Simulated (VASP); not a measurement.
Output of a VASP run:

OSZICAR:
```
       N       E                     dE             d eps       ncg     rms          rms(c)
DAV:   1     0.147317458405E+03    0.14732E+03   -0.10018E+04  5496   0.179E+03
DAV:   2    -0.880246110248E+01   -0.15612E+03   -0.15355E+03  5602   0.401E+02
DAV:   3    -0.176630046805E+02   -0.88605E+01   -0.87856E+01  8774   0.105E+02
DAV:   4    -0.179115651331E+02   -0.24856E+00   -0.24716E+00  6668   0.147E+01
DAV:   5    -0.179214899666E+02   -0.99248E-02   -0.99243E-02  8072   0.270E+00    0.133E+01
DAV:   6    -0.161154624607E+02    0.18060E+01   -0.13595E+01  6852   0.562E+01    0.694E+00
DAV:   7    -0.183561272999E+02   -0.22407E+01   -0.28404E+01  9130   0.508E+01    0.226E+01
DAV:   8    -0.156152529102E+02    0.27409E+01   -0.16308E+01  8278   0.393E+01    0.166E+00
DAV:   9    -0.156479153330E+02   -0.32662E-01   -0.30216E-01  7700   0.535E+00    0.188E+00
DAV:  10    -0.156332717432E+02    0.14644E-01   -0.87352E-02  8174   0.372E+00    0.461E-01
DAV:  11    -0.156317366342E+02    0.15351E-02   -0.76519E-03  7094   0.105E+00    0.270E-01
DAV:  12    -0.156313157274E+02    0.42091E-03   -0.16915E-03  8648   0.366E-01    0.789E-02
DAV:  13    -0.156312401234E+02    0.75604E-04   -0.19120E-04  6664   0.131E-01    0.379E-02
DAV:  14    -0.156312315096E+02    0.86138E-05   -0.60448E-05  8072   0.672E-02    0.682E-03
DAV:  15    -0.156312316158E+02   -0.10614E-06   -0.32799E-06  6034   0.243E-02    0.977E-04
DAV:  16    -0.156312317448E+02   -0.12903E-06   -0.10661E-07  4448   0.383E-03    0.535E-04
DAV:  17    -0.156312317397E+02    0.51168E-08   -0.15413E-08  3158   0.182E-03
   1 F= -.15631232E+02 E0= -.15630713E+02  d E =-.155709E-02
```

**OUTCAR**
```
------------------------ aborting loop because EDIFF is reached ----------------------------------------
  FORCE on cell =-STRESS in cart. coord.  units (eV):
  Direction    XX          YY          ZZ          XY          YZ          ZX
  --------------------------------------------------------------------------------------
  Total        0.0810724      0.0772604      0.0810724     -0.0000000      0.0000000      0.0000000
  in kB        4.9789687      4.7448611      4.9789687     -0.0000000      0.0000000      0.0000000
  external PRESSURE =       4.9009329 kB  Pullay stress =       0.0000000 kB
  volume of cell :       26.09
      direct lattice vectors                 reciprocal lattice vectors
     2.965842447  0.000000000  0.000000000     0.337172327  0.000000000  0.000000000
     0.000000000  2.965842447  0.000000000     0.000000000  0.337172327  0.000000000
     0.000000000  0.000000000  2.965842447     0.000000000  0.000000000  0.337172327
 POSITION                                       TOTAL-FORCE (eV/Angst)
 -----------------------------------------------------------------------------------
      0.00000      2.94084      0.00000         0.000000      0.115415     -0.000000
      1.48292      1.48292      1.48292        -0.000000     -0.115415      0.000000
 -----------------------------------------------------------------------------------
    total drift:                                0.000000     -0.000139     -0.000001
  FREE ENERGIE OF THE ION-ELECTRON SYSTEM (eV)
  ---------------------------------------------------
  free  energy   TOTEN  =       -15.6312317397 eV

  energy  without entropy=      -15.6296746510  energy(sigma->0) =      -15.63071271
```
(Selected blocks of OUTCAR.)

**POSCAR**
```
TiCo
1
    2.9658424470     0.0000000000     0.0000000000
    0.0000000000     2.9658424470     0.0000000000
    0.0000000000     0.0000000000     2.9658424470
Ti Co
1 1
Direct
  0.0000000000  -0.0084293082   0.0000000000
  0.5000000000   0.5000000000   0.5000000000
```

Question: Reconstruct the remaining input files.

Answer: One answer among several that fit: the input of the run itself, PBE GGA, plane waves, VASP's PBE PAW potentials (set 64).

### KPOINTS
```
Automatic mesh
0
Gamma
12 12 12
0 0 0
```

### INCAR
```
SYSTEM = TiCo
PREC = Accurate
ENCUT = 480
EDIFF = 1E-7
NELM = 100
ALGO = Normal
LREAL = .FALSE.
LASPH = .TRUE.
ISMEAR = 1
SIGMA = 0.1
GGA = PE
LMAXMIX = 4
LWAVE = .FALSE.
LCHARG = .FALSE.
ISIF = 2
```

POTCAR, in this order: Ti_sv Co (PBE.64 set). Program: vasp_std.

The compound is TiCo in the CsCl type structure. This cell was strained or had an atom moved on purpose. The run is not spin-polarised, so no magnetic state was tried. The electron count is odd and the run is not spin-polarised, which forces a metal.
